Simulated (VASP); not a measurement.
Calculation: PBE GGA, VASP's PBE PAW potentials (set 64) (plane waves; VASP 6.6.1).

The input files of a VASP run:

File POSCAR:
```
W16Si
6.3448990
  1.0000000388   0.0000000000   0.0000000000
  0.5000000194   0.7071068312   0.0000000000
  0.0000000000   0.0000000000   3.2758501271
W Si
16 1
direct
  0.7503539231   0.4997001594   0.3414329705
  0.2499459175   0.4997001594   0.3414329705
  0.7500396888   0.9999206224   0.3418184306
  0.2497474033   0.0005051934   0.3416195349
  0.0011561187   0.9997457915   0.4451542414
  0.4990980897   0.9997457915   0.4451542414
  0.0007904107   0.4984191787   0.4456937724
  0.4989768883   0.5020462235   0.4452117996
  0.7475132550   0.5049970470   0.5528698635
  0.2474896979   0.5049970470   0.5528698635
  0.7500600585   0.9998798829   0.5522631264
  0.2475163737   0.0049672527   0.5525315366
  0.9860441184   0.0090225084   0.6582829407
  0.5049333732   0.0090225084   0.6582829407
  0.9982069298   0.5035861405   0.6594266796
  0.4879094099   0.5241811802   0.6598096348
  0.2177183435   0.0645633130   0.7471534529
```

INCAR:
```
SYSTEM = W16Si
PREC = Normal
ENCUT = 400
EDIFF = 1E-6
NELM = 100
ALGO = Normal
LREAL = .FALSE.
LASPH = .TRUE.
ISMEAR = 1
SIGMA = 0.1
GGA = PE
LMAXMIX = 6
LWAVE = .FALSE.
LCHARG = .FALSE.
NELMIN = 4
LDIPOL = .TRUE.
IDIPOL = 3
DIPOL = 0.5 0.5 0.5
LVHAR = .TRUE.
LORBIT = 11
```

**KPOINTS**
```
Regular mesh
0
gamma
 5 6 1
0 0 0
```

POTCAR, in this order: W Si (PBE.64 set). Program: vasp_std. Read from the step before: WAVECAR.

The resulting files:

**OUTCAR**
```
 ion  position               nearest neighbor table
   1  0.750  0.500  0.341-   8 2.68   7 2.68   4 2.74   3 2.75   3 2.75   4 2.75   5 3.11   6 3.11
                             2 3.17   2 3.18
   2  0.250  0.500  0.341-   8 2.68   7 2.68   4 2.74   3 2.75   3 2.75   4 2.75   6 3.11   5 3.11
                             1 3.17   1 3.18
   3  0.750  1.000  0.342-   5 2.67   6 2.67   1 2.75   2 2.75   1 2.75   2 2.75   8 3.11   7 3.12
                             4 3.17   4 3.17
   4  0.250  0.001  0.342-   6 2.67   5 2.67   2 2.74   1 2.74   2 2.75   1 2.75   8 3.10   7 3.11
                             3 3.17   3 3.17
   5  0.001  1.000  0.445-   4 2.67   3 2.67  12 2.73   8 2.74  11 2.74   7 2.74   7 2.76   8 2.76
                             1 3.11   2 3.11  10 3.15   6 3.16   6 3.19   9 3.19
   6  0.499  1.000  0.445-   4 2.67   3 2.67  12 2.73   8 2.74  11 2.74   7 2.74   7 2.76   8 2.76
                             2 3.11   1 3.11   9 3.15   5 3.16   5 3.19  10 3.19
   7  0.001  0.498  0.446-   2 2.68   1 2.68  10 2.73   9 2.73   6 2.74   5 2.74   5 2.76   6 2.76
                             4 3.11   3 3.12  12 3.14  11 3.16   8 3.17   8 3.17
   8  0.499  0.502  0.445-   1 2.68   2 2.68   6 2.74   5 2.74   9 2.74  10 2.74   5 2.76   6 2.76
                             4 3.10   3 3.11  11 3.17   7 3.17   7 3.17  12 3.17
   9  0.748  0.505  0.553-  15 2.72  11 2.73  16 2.73   7 2.73   8 2.74  12 2.75  12 2.75  11 2.77
                            13 3.12  14 3.15   6 3.15  10 3.17  10 3.17   5 3.19
  10  0.247  0.505  0.553-  15 2.72  11 2.73  16 2.73   7 2.73   8 2.74  12 2.75  12 2.75  11 2.77
                            14 3.12  13 3.15   5 3.15   9 3.17   9 3.17   6 3.19
  11  0.750  1.000  0.552-  14 2.68  13 2.68   9 2.73  10 2.73   6 2.74   5 2.74   9 2.77  10 2.77
                            15 3.15   7 3.16   8 3.17  12 3.17  12 3.17  16 3.25
  12  0.248  0.005  0.553-   6 2.73   5 2.73  14 2.75  13 2.75   9 2.75  10 2.75  10 2.75   9 2.75
                            16 3.10   7 3.14  15 3.15  11 3.17  11 3.17   8 3.17
  13  0.986  0.009  0.658-  17 2.49  11 2.68  16 2.73  15 2.73  12 2.75  15 2.76  16 2.77  14 3.05
                             9 3.12  10 3.15  14 3.29
  14  0.505  0.009  0.658-  17 2.49  11 2.68  16 2.73  15 2.73  12 2.75  15 2.76  16 2.77  13 3.05
                            10 3.12   9 3.15  13 3.29
  15  0.998  0.504  0.659-  17 2.68  10 2.72   9 2.72  13 2.73  14 2.73  14 2.76  13 2.76  11 3.15
                            12 3.15  16 3.17  16 3.17
  16  0.488  0.524  0.660-  14 2.73  13 2.73   9 2.73  10 2.73  14 2.77  13 2.77  17 3.03  12 3.10
                            15 3.17  15 3.17  11 3.25
  17  0.218  0.065  0.747-  13 2.49  14 2.49  15 2.68  16 3.03
  LATTYP: Found a base centered orthorhombic cell.
 ALAT       =     6.3448992463
 B/A-ratio  =     1.4142136076
 C/A-ratio  =     3.2758500000
 Subroutine PRICEL returns:
 Original cell was already a primitive cell.
...
```

OSZICAR:
```
       N       E                     dE             d eps       ncg     rms          rms(c)
DAV:   1    -0.203015244771E+03   -0.20302E+03   -0.59408E-03  3720   0.268E-01    0.159E-01
DAV:   2    -0.203189902063E+03   -0.17466E+00   -0.85684E-01  3744   0.293E+00    0.157E+00
DAV:   3    -0.203011711644E+03    0.17819E+00   -0.82668E-01  3648   0.269E+00    0.142E-01
DAV:   4    -0.203013332844E+03   -0.16212E-02   -0.17299E-02  3040   0.370E-01    0.192E-02
DAV:   5    -0.203013422593E+03   -0.89749E-04   -0.10475E-03  3184   0.834E-02    0.121E-02
DAV:   6    -0.203013424976E+03   -0.23836E-05   -0.10534E-04  2712   0.297E-02    0.146E-02
DAV:   7    -0.203013426045E+03   -0.10681E-05   -0.11618E-05  2280   0.848E-03    0.139E-02
DAV:   8    -0.203013426097E+03   -0.52761E-07   -0.17650E-06  1560   0.362E-03
   1 F= -.20301343E+03 E0= -.20301026E+03  d E =-.950661E-02
```

### OUTCAR
```
------------------------ aborting loop because EDIFF is reached ----------------------------------------
  FORCE on cell =-STRESS in cart. coord.  units (eV):
  Direction    XX          YY          ZZ          XY          YZ          ZX
  --------------------------------------------------------------------------------------
  Total      -14.1311155    -11.0186219     -0.2424243      0.0000000     -2.1997851      0.0000000
  in kB      -38.2651847    -29.8369654     -0.6564528      0.0000000     -5.9567260      0.0000000
  external PRESSURE =     -22.9195343 kB  Pullay stress =       0.0000000 kB
  volume of cell :      591.67
      direct lattice vectors                 reciprocal lattice vectors
     6.344899246  0.000000000  0.000000000     0.157606916 -0.111444915  0.000000000
     3.172449623  4.486521426  0.000000000     0.000000000  0.222889830  0.000000000
     0.000000000  0.000000000 20.784938196     0.000000000  0.000000000  0.048111762
 POSITION                                       TOTAL-FORCE (eV/Angst)
 -----------------------------------------------------------------------------------
      6.34619      2.24192      7.09666        -0.001723      0.005162     -0.041178
      3.17116      2.24192      7.09666         0.001723      0.005162     -0.041178
      7.93112      4.48617      7.10467        -0.000000      0.002821     -0.002801
      1.58622      0.00227      7.10054         0.000000     -0.011697     -0.105608
      3.17898      4.48538      9.25250        -0.159534      0.097845     -0.091738
      6.33837      4.48538      9.25250         0.159534      0.097845     -0.091738
      1.58622      2.23617      9.26372        -0.000000      0.137437     -0.245459
      4.75867      2.25244      9.25370         0.000000     -0.116563     -0.035864
      6.34497      2.26568     11.49137        -0.154497     -0.104981      0.359888
      3.17237      2.26568     11.49137         0.154497     -0.104981      0.359888
      7.93112      4.48598     11.47875        -0.000000      0.374964      0.086639
      1.58622      0.02229     11.48433        -0.000000      0.049043      0.398944
      6.28497      0.04048     13.68237        -0.018585      0.022476     -0.055302
      3.23237      0.04048     13.68237         0.018585      0.022476     -0.055302
      7.93112      2.25935     13.70614        -0.000000      0.004869      0.023672
      4.75867      2.35175     13.71410         0.000000     -0.073200     -0.034477
      1.58622      0.28966     15.52954         0.000000     -0.408678     -0.428387
 -----------------------------------------------------------------------------------
    total drift:                                0.000002      0.000537     -0.004455
  FREE ENERGIE OF THE ION-ELECTRON SYSTEM (eV)
  ---------------------------------------------------
  free  energy   TOTEN  =      -203.0134260973 eV

  energy  without entropy=     -203.0039194840  energy(sigma->0) =     -203.01025723

 total charge

# of ion       s       p       d       tot
------------------------------------------
    1        0.681   0.543   4.070   5.294
    2        0.681   0.543   4.070   5.294
    3        0.684   0.545   4.072   5.301
    4        0.684   0.548   4.071   5.304
    5        0.687   0.713   4.222   5.622
    6        0.687   0.713   4.222   5.622
    7        0.686   0.716   4.211   5.613
    8        0.685   0.712   4.211   5.609
    9        0.674   0.703   4.189   5.566
   10        0.674   0.703   4.189   5.566
   11        0.687   0.705   4.199   5.591
   12        0.674   0.709   4.173   5.557
   13        0.679   0.637   4.129   5.445
   14        0.679   0.637   4.129   5.445
   15        0.667   0.591   4.060   5.319
   16        0.656   0.545   4.029   5.230
   17        0.838   0.796   0.000   1.634
--------------------------------------------------
tot         11.704  11.060  66.247  89.012
```
(Selected blocks of OUTCAR.)

This is a single-point run, converged electronically, on a geometry that is not fully relaxed: forces reach 0.59 eV/Å.

The cell is a thin slab with vacuum, built from W (bcc): (110) face, Si adsorbed.
